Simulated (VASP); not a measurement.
# Which face does Ca expose?, part 2 of 4

Aim: compare the low-index faces of Ca at one level of theory.

VASP 6.6.1; PBE; plane waves and PAW (Ca_pv).

So far. Step 3 (The bulk reference, job self-consistent run, k-mesh …): The run ends at a pressure of 0.00 GPa.

### Step 4. Relaxing the slab, 7 atoms, face Ca(111)

System of this step: Ca(111). The cell holds 7 atoms: 7 Ca. Cell: a = 3.906 Å, b = 3.906 Å, c = 34.135 Å, α = 90.0°, β = 90.0°, γ = 60.0°. It derives from Ca. 7 layers of fcc Ca, cut at this functional's lattice. Vacuum lies along c.

All atoms relax at the fixed cell.

INCAR

```
SYSTEM = Ca
PREC = Normal
ENCUT = 320
EDIFF = 1E-05
NELM = 120
ISMEAR = 1
SIGMA = 0.15
LREAL = .FALSE.
ALGO = Fast
GGA = PE
NBANDS = 35
LORBIT = 11
LWAVE = .FALSE.
LCHARG = .FALSE.
KPAR = 4
LASPH = .TRUE.
IBRION = 2
NSW = 40
ISIF = 2
EDIFFG = -0.03
POTIM = 0.4
MAXMIX = 40
```

POSCAR

```
Ca
1.0
    3.9059848820      0.0000000000      0.0000000000
    1.9529924410      3.3826821346      0.0000000000
    0.0000000000      0.0000000000     34.1353398080
Ca
7
Direct
    0.0000000000      0.0000000000      0.2197136500
    0.3333333300      0.3333333300      0.3131424300
    0.6666666700      0.6666666700      0.4065712200
    0.0000000000      0.0000000000      0.5000000000
    0.3333333300      0.3333333300      0.5934287800
    0.6666666700      0.6666666700      0.6868575700
    0.0000000000      0.0000000000      0.7802863500
```

KPOINTS

```
Automatic mesh
0
Gamma
9 9 1
0 0 0
```

Potentials, in the order of the species: Ca_pv (PBE family, release 64).

Run with:

```
$ mpirun -np 4 vasp_std
```

Output:

```text
[banner, memory and clock lines left out]
running    4 mpi-ranks, on    1 nodes
 distrk:  each k-point on    1 cores,    4 groups
 distr:  one band on    1 cores,    1 groups

 POSCAR found type information on POSCAR Ca
 POSCAR found :  1 types and       7 ions
 LDA part: xc-table for (Slater+PW92), standard interpolation
 POSCAR, INCAR and KPOINTS ok, starting setup
 FFT: planning ... GRIDC
 FFT: planning ... GRID_SOFT
 FFT: planning ... GRID
 WAVECAR not read
 entering main loop
       N       E                     dE             d eps       ncg     rms          rms(c)
DAV:   1     0.470465229965E+03    0.47047E+03   -0.19410E+04   891   0.148E+03
DAV:   2     0.558290964065E+02   -0.41464E+03   -0.41230E+03   848   0.416E+02
DAV:   3    -0.862543002412E+01   -0.64455E+02   -0.63638E+02  1130   0.179E+02
DAV:   4    -0.131643278774E+02   -0.45389E+01   -0.44866E+01  1168   0.518E+01
DAV:   5    -0.134336155002E+02   -0.26929E+00   -0.26666E+00  1344   0.123E+01    0.257E+00
RMM:   6    -0.171738522938E+02   -0.37402E+01   -0.12345E+01  1035   0.116E+01    0.435E+00
RMM:   7    -0.126947342291E+02    0.44791E+01   -0.11715E+00   963   0.738E+00    0.137E+00
RMM:   8    -0.126402983835E+02    0.54436E-01   -0.49689E-01  1021   0.316E+00    0.714E-01
RMM:   9    -0.126458994885E+02   -0.56011E-02   -0.35022E-01  1176   0.207E+00    0.302E-01
RMM:  10    -0.126579615448E+02   -0.12062E-01   -0.11095E-01  1231   0.101E+00    0.209E-01
RMM:  11    -0.126655241752E+02   -0.75626E-02   -0.28966E-02  1107   0.585E-01    0.229E-01
RMM:  12    -0.126592669858E+02    0.62572E-02   -0.17970E-02  1036   0.478E-01    0.986E-02
RMM:  13    -0.126588387008E+02    0.42828E-03   -0.52258E-03  1301   0.243E-01    0.315E-02
RMM:  14    -0.126589498688E+02   -0.11117E-03   -0.16289E-03  1028   0.114E-01    0.178E-02
RMM:  15    -0.126589474561E+02    0.24127E-05   -0.57991E-04   843   0.697E-02    0.135E-02
RMM:  16    -0.126589508390E+02   -0.33829E-05   -0.31403E-04   794   0.547E-02    0.657E-03
RMM:  17    -0.126589846606E+02   -0.33822E-04   -0.10589E-04   773   0.393E-02    0.672E-03
RMM:  18    -0.126590234945E+02   -0.38834E-04   -0.16017E-05   760   0.345E-02    0.349E-03
RMM:  19    -0.126590939113E+02   -0.70417E-04    0.14132E-06   646   0.271E-02    0.249E-03
RMM:  20    -0.126591356970E+02   -0.41786E-04    0.97377E-06   606   0.202E-02    0.104E-03
RMM:  21    -0.126591583085E+02   -0.22612E-04    0.80455E-06   606   0.162E-02    0.904E-04
RMM:  22    -0.126591640475E+02   -0.57390E-05    0.64426E-06   563   0.140E-02
   1 F= -.12659164E+02 E0= -.12658573E+02  d E =-.126592E+02
 curvature:   0.00 expect dE= 0.000E+00 dE for cont linesearch  0.000E+00
 trial: gam= 0.00000 g(F)=  0.536E-03 g(S)=  0.000E+00 ort = 0.000E+00 (trialstep = 0.100E+01)
 search vector abs. value=  0.536E-03
 bond charge predicted
       N       E                     dE             d eps       ncg     rms          rms(c)
DAV:   1    -0.126595324877E+02   -0.37418E-03   -0.31757E-02  1207   0.174E+00    0.310E-02
RMM:   2    -0.126596259257E+02   -0.93438E-04   -0.12158E-03   993   0.269E-01    0.137E-02
RMM:   3    -0.126596718398E+02   -0.45914E-04   -0.51924E-04  1138   0.136E-01    0.613E-03
RMM:   4    -0.126596786834E+02   -0.68436E-05   -0.76420E-05   804   0.510E-02
   2 F= -.12659679E+02 E0= -.12659097E+02  d E =-.514636E-03
[...]
3 F= -.12661004E+02 E0= -.12660370E+02  d E =-.183970E-02
 curvature:  -2.51 expect dE=-0.557E-03 dE for cont linesearch -0.542E-03
 ZBRENT: increasing intervall
 opt :  10.0000  next Energy=   -12.662407 (dE=-0.324E-02)
 bond charge predicted
       N       E                     dE             d eps       ncg     rms          rms(c)
DAV:   1    -0.126572700642E+02    0.37317E-02   -0.11172E+00  1264   0.104E+01    0.171E-01
RMM:   2    -0.126606546833E+02   -0.33846E-02   -0.47417E-02  1024   0.166E+00    0.426E-02
RMM:   3    -0.126623515072E+02   -0.16968E-02   -0.15345E-02  1245   0.698E-01    0.317E-02
RMM:   4    -0.126625594993E+02   -0.20799E-03   -0.19462E-03  1228   0.233E-01    0.673E-02
RMM:   5    -0.126625978834E+02   -0.38384E-04   -0.41952E-04  1066   0.970E-02    0.583E-02
RMM:   6    -0.126625991896E+02   -0.13062E-05   -0.94729E-05   878   0.726E-02
   4 F= -.12662599E+02 E0= -.12661910E+02  d E =-.343514E-02
 curvature:  -6.51 expect dE=-0.337E-03 dE for cont linesearch -0.396E-04
 trial: gam=-0.01008 g(F)=  0.517E-04 g(S)=  0.000E+00 ort = 0.571E-04 (trialstep = 0.280E+01)
 search vector abs. value=  0.506E-04
 reached required accuracy - stopping structural energy minimisation
```

It took 51 s on 4 MPI ranks of Intel Xeon 6975P-C (Granite Rapids), shared host; peak memory 1 GiB; 3 min of CPU time.

Parts of OUTCAR (step 4):

```text
  LATTYP: Found a hexagonal cell.
 ALAT       =     3.9059848820
 C/A-ratio  =     8.7392401249

 Subroutine GETGRP returns: Found 12 space group operations
 (whereof 12 operations were pure point group operations)

The static configuration has the point symmetry D_3d.

 Found     12 irreducible k-points:

   k-points           NKPTS =     12   k-points in BZ     NKDIM =     12   number of bands    NBANDS=     35

   dimension x,y,z NGX =    18 NGY =   18 NGZ =  150
   dimension x,y,z NGXF=    36 NGYF=   36 NGZF=  300

   ENCUT  =  320.0 eV  23.52 Ry    4.85 a.u.   5.70  5.70 49.79*2*pi/ulx,y,z

   NELECT =      56.0000    total number of electrons

 E-fermi :   0.5224

 k-point     1 :       0.0000    0.0000    0.0000
  band No.  band energies     occupation
    ...
     25      -2.5073      2.00000
     26      -1.9566      2.00000
     27      -1.3620      2.00000
     28      -0.7904      2.00000
     29       0.3888      2.01940
     30       0.6822     -0.06135
     31       1.0469     -0.00001
     32       1.3954     -0.00000
     33       1.7899     -0.00000
     34       2.2011     -0.00000
    ...

 k-point     2 :       0.1111   -0.0000    0.0000
  band No.  band energies     occupation
    ...
     25      -2.3310      2.00000
     26      -1.7848      2.00000
     27      -1.1935      2.00000
     28      -0.6195      2.00000
     29       0.4230      1.89219
     30       0.7474     -0.05528
     31       1.1115     -0.00000
     32       1.4359     -0.00000
     33       1.7989     -0.00000
     34       2.1572     -0.00000
    ...

  Total        0.0405820      0.0405820     -0.3193195     -0.0000000      0.0000000      0.0000000
  in kB        0.1441612      0.1441612     -1.1343315     -0.0000000      0.0000000      0.0000000
  external PRESSURE =      -0.2820030 kB  Pullay stress =       0.0000000 kB

  energy-cutoff  :      320.00
  volume of cell :      451.02
      direct lattice vectors                 reciprocal lattice vectors
     3.905984882  0.000000000  0.000000000     0.256017376 -0.147811701  0.000000000
     1.952992441  3.382682135  0.000000000     0.000000000  0.295623402  0.000000000
     0.000000000  0.000000000 34.135339808     0.000000000  0.000000000  0.029295153

 POSITION                                       TOTAL-FORCE (eV/Angst)
 -----------------------------------------------------------------------------------
      1.95299      3.38268      7.52392         0.000000     -0.000000      0.015700
      1.95299      1.12756     10.66856         0.000000      0.000000      0.009622
      3.90598      2.25512     13.87246        -0.000000     -0.000000     -0.018197
      0.00000      0.00000     17.06767         0.000000      0.000000      0.000000
      1.95299      1.12756     20.26288         0.000000      0.000000      0.018197
      3.90598      2.25512     23.46678        -0.000000      0.000000     -0.009622
      3.90598      0.00000     26.61142         0.000000     -0.000000     -0.015700
 -----------------------------------------------------------------------------------
    total drift:                                0.000000      0.000000     -0.000000

  FREE ENERGIE OF THE ION-ELECTRON SYSTEM (eV)
  ---------------------------------------------------
  free  energy   TOTEN  =       -12.6625991896 eV

  energy  without entropy=      -12.6605319421  energy(sigma->0) =      -12.66191011

 total charge
# of ion       s       p       d       tot
------------------------------------------
    1        0.339   6.091   0.223   6.654
    2        0.321   6.109   0.253   6.683
    3        0.318   6.111   0.246   6.676
    4        0.318   6.112   0.246   6.675
    5        0.318   6.111   0.246   6.676
    6        0.321   6.109   0.253   6.683
    7        0.339   6.091   0.223   6.654
--------------------------------------------------
tot          2.274  42.735   1.691  46.700

[... 1 part as in an earlier step ...]

[... 7 further parts left out ...]
```

CONTCAR:

```
Ca
   1.00000000000000
     3.9059848819999998    0.0000000000000000    0.0000000000000000
     1.9529924409999999    3.3826821346000000    0.0000000000000000
     0.0000000000000000    0.0000000000000000   34.1353398079999977
  Ca
     7
Direct
     0.0000000000000000    1.0000000000000000    0.2204143965958956
     0.3333333300000021    0.3333333300000021    0.3125371670128647
     0.6666666699999979    0.6666666699999979    0.4063957969726838
     0.0000000000000000    0.0000000000000000    0.5000000000000000
     0.3333333300000021    0.3333333300000021    0.5936042030273162
     0.6666666699999979    0.6666666699999979    0.6874628329871353
     1.0000000000000000    0.0000000000000000    0.7795856034041043
```

The run keeps the 12 symmetry operations of its start, so it cannot find a distortion of lower symmetry.

The steps of the relaxation:

| step | energy less that of the first step (eV) | largest force (eV/Å) |
| --- | --- | --- |
| 1 | 0.0000 | 0.0620 |
| 2 | -0.0005 | 0.0532 |
| 3 | -0.0018 | 0.0423 |
| 4 | -0.0034 | 0.0182 |

The atoms that moved most (Å):

| atom | dx | dy | dz | length |
| --- | --- | --- | --- | --- |
| Ca7 | 0.000 | 0.000 | -0.024 | 0.024 |
| Ca1 | 0.000 | 0.000 | 0.024 | 0.024 |
| Ca2 | 0.000 | 0.000 | -0.021 | 0.021 |
| Ca6 | 0.000 | 0.000 | 0.021 | 0.021 |
| Ca5 | 0.000 | 0.000 | 0.006 | 0.006 |
| Ca3 | 0.000 | 0.000 | -0.006 | 0.006 |

Final coordinates:

```
Ca
1.0
     3.90598    0.00000    0.00000
     1.95299    3.38268    0.00000
     0.00000    0.00000   34.13534
Ca
7
Direct
  0.00000 0.00000 0.22041
  0.33333 0.33333 0.31254
  0.66667 0.66667 0.40640
  0.00000 0.00000 0.50000
  0.33333 0.33333 0.59360
  0.66667 0.66667 0.68746
  0.00000 0.00000 0.77959
```

This step gave:

```yaml
electronic_cycles: 38
electrons: 56
free_energy_toten: -12.66 eV
energy_at_zero_smearing: -12.66 eV
fermi_energy: 0.5224 eV
```

The run ended after 4 ionic steps, 0.003 eV below its first step, once the forces on the free atoms met EDIFFG = -0.03.

(Part 2 of 4 ends here.)

[Lines on the potential files, build, host, timing and source positions are cut from VASP's logs without a mark.]

[Logs are printed without paths, hosts, clocks, repeated set-up lines and the standing remarks that a program may print on its own settings, such as how far it seeks lower states.]

[Hosts, paths, dates, database ids (printed as entryN), source tags and the programs' standing remarks are cut or masked in the printed files.]

[Runs that stopped without an error message from VASP are left out.]

[In band tables of VASP the shares of atoms and orbitals are scaled to a sum of 1 inside the atoms' spheres.]
